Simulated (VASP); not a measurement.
Data:

```
Na
1.0
   -2.14465     2.16930     2.10248
    2.14465    -2.16930     2.10248
    2.14465     2.16930    -2.10248
Na
1
Cartesian
  0.00000   0.00000   0.00000
```

These are PBE GGA, VASP's PBE PAW potentials (set 64) (plane waves; VASP 6.6.1) values and carry that method's errors. Numerical set-up: 400 eV cut-off, 11×11×11 Γ-centred mesh, first-order Methfessel-Paxton smearing of 0.10 eV, potentials Na_pv.

Predict the energy per atom (σ→0).

```yaml
energy per atom (σ→0): -126.5 kJ/mol of atoms
```

Total energies compare only between runs with the same potentials, cut-off and functional.

The compound is Na in the bcc structure. The cell was not relaxed at this level, and the lattice is strained from cubic to body-centred orthorhombic (Immm).
